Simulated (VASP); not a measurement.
```
HfB2
1.0
    3.13268     0.00000     0.00000
   -1.56634     2.71298     0.00000
    0.00000     0.00000     3.47921
Hf B
1 2
Direct
  0.99520   0.00488   0.99258
  0.34124   0.65186   0.51057
  0.66356   0.34326   0.49685
```

These are PBE GGA, VASP's PBE PAW potentials (set 64) (plane waves; VASP) values and carry that method's errors. Numerical set-up: 400 eV cut-off, 10×10×8 Γ-centred mesh, Fermi-Dirac smearing of 0.050 eV, potentials Hf_pv B.

At this cut-off the stress carries a Pulay error, which pulls relaxed volumes low.

Question: Predict the energy per atom (σ→0), pressure, largest force.

Answer: 
```yaml
energy per atom (σ→0): -8.765 eV/atom
pressure: 3.54 GPa
largest_force: 1.813 eV/Å
```

Total energies compare only between runs with the same potentials, cut-off and functional.

The structure comes from a computed database's HfB2 entry; how it stands against other phases isn't given here. The cell was not relaxed at this level, atoms are displaced from their ideal sites.
